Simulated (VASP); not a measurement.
Output of a VASP run:

OSZICAR:
```
       N       E                     dE             d eps       ncg     rms          rms(c)
DAV:   1     0.182461695271E+03    0.18246E+03   -0.11987E+04  1600   0.137E+03
DAV:   2    -0.125569322662E+02   -0.19502E+03   -0.19326E+03  2096   0.312E+02
DAV:   3    -0.233970437813E+02   -0.10840E+02   -0.10825E+02  2952   0.706E+01
DAV:   4    -0.236197227385E+02   -0.22268E+00   -0.22263E+00  2152   0.903E+00
DAV:   5    -0.236267970855E+02   -0.70743E-02   -0.70741E-02  2640   0.125E+00    0.163E+01
DAV:   6    -0.214903215827E+02    0.21365E+01   -0.89654E+00  1936   0.166E+01    0.820E+00
DAV:   7    -0.214364841372E+02    0.53837E-01   -0.65232E-01  2424   0.486E+00    0.370E+00
DAV:   8    -0.214401873376E+02   -0.37032E-02   -0.88658E-02  2184   0.202E+00    0.673E-01
DAV:   9    -0.214411706548E+02   -0.98332E-03   -0.10609E-02  2328   0.722E-01    0.454E-01
DAV:  10    -0.214414360647E+02   -0.26541E-03   -0.18294E-03  2264   0.316E-01    0.150E-01
DAV:  11    -0.214414583909E+02   -0.22326E-04   -0.16457E-04  2168   0.865E-02    0.517E-02
DAV:  12    -0.214414963688E+02   -0.37978E-04   -0.78607E-05  1920   0.603E-02    0.323E-02
DAV:  13    -0.214414970710E+02   -0.70214E-06   -0.20036E-06  2496   0.888E-03    0.164E-02
DAV:  14    -0.214414986350E+02   -0.15640E-05   -0.34119E-06  2168   0.132E-02    0.299E-03
DAV:  15    -0.214414987391E+02   -0.10409E-06   -0.20287E-07  1744   0.279E-03    0.134E-03
DAV:  16    -0.214414988087E+02   -0.69671E-07   -0.13902E-08  1320   0.854E-04
   1 F= -.21441499E+02 E0= -.21441499E+02  d E =0.000000E+00
```

### OUTCAR
```
------------------------ aborting loop because EDIFF is reached ----------------------------------------
  FORCE on cell =-STRESS in cart. coord.  units (eV):
  Direction    XX          YY          ZZ          XY          YZ          ZX
  --------------------------------------------------------------------------------------
  Total       -0.0020579     -0.0020579      0.0079474      0.0000000     -0.0000000      0.0000000
  in kB       -0.0428607     -0.0428607      0.1655262      0.0000000     -0.0000000      0.0000000
  external PRESSURE =       0.0266016 kB  Pullay stress =       0.0000000 kB
  volume of cell :       76.93
      direct lattice vectors                 reciprocal lattice vectors
     1.841732986 -3.189975127  0.000000000     0.271483436 -0.156741034  0.000000000
     1.841732986  3.189975127  0.000000000     0.271483436  0.156741034  0.000000000
     0.000000000  0.000000000  6.546773139     0.000000000  0.000000000  0.152747007
 POSITION                                       TOTAL-FORCE (eV/Angst)
 -----------------------------------------------------------------------------------
      0.00000      0.00000      0.00000        -0.000000      0.000000      0.000000
      1.84173      1.06333      1.45005         0.000000      0.000000     -0.007340
      1.84173     -1.06333      5.09673        -0.000000     -0.000000      0.007340
 -----------------------------------------------------------------------------------
    total drift:                                0.000000     -0.000000      0.000000
  FREE ENERGIE OF THE ION-ELECTRON SYSTEM (eV)
  ---------------------------------------------------
  free  energy   TOTEN  =       -21.4414988087 eV

  energy  without entropy=      -21.4414988087  energy(sigma->0) =      -21.44149881

 total charge

# of ion       s       p       d       tot
------------------------------------------
    1        2.171   6.021   1.422   9.614
    2        1.344   2.412   0.000   3.755
    3        1.344   2.412   0.000   3.755
--------------------------------------------------
tot          4.859  10.844   1.422  17.125
```
(Selected blocks of OUTCAR.)

POSCAR:
```
ZrS2
1
    1.8417329856    -3.1899751275     0.0000000000
    1.8417329856     3.1899751275     0.0000000000
    0.0000000000     0.0000000000     6.5467731391
Zr S
1 2
Direct
  0.0000000000   0.0000000000   0.0000000000
  0.3333330000   0.6666670000   0.2214904522
  0.6666670000   0.3333330000   0.7785095478
```

Problem. Write an INCAR and KPOINTS that could have produced this output.

Solution. This is not unique; one that fits is the input of the run itself, PBE GGA, plane waves, VASP's PBE PAW potentials (set 64).

File KPOINTS:
```
Automatic mesh
0
Gamma
9 9 5
0 0 0
```

**INCAR**
```
ISIF=2
LWAVE=.FALSE.
GGA=PE   # PBE
ENCUT=520
ALGO=Normal   # blocked Davidson
LMAXMIX=4   # l cut-off of mixed one-centre charges
SYSTEM=ZrS2
LORBIT=11   # lm-projected
EDIFF=1E-7   # SCF stop (eV)
LASPH=.TRUE.
NELM=100   # most electronic steps
LCHARG=.TRUE.
ISMEAR=-5
NEDOS=601   # DOS grid
PREC=Accurate
LREAL=.FALSE.
```

POTCAR, in this order: Zr_sv S (PBE.64 set). Program: vasp_std.

Without a dispersion term in the relaxation, distances and binding between the weakly bound layers, chains or molecules are unreliable, and so is what depends on them.

The compound is ZrS2 in the 1T layered structure. It was relaxed first, which changed the volume by +14 %.
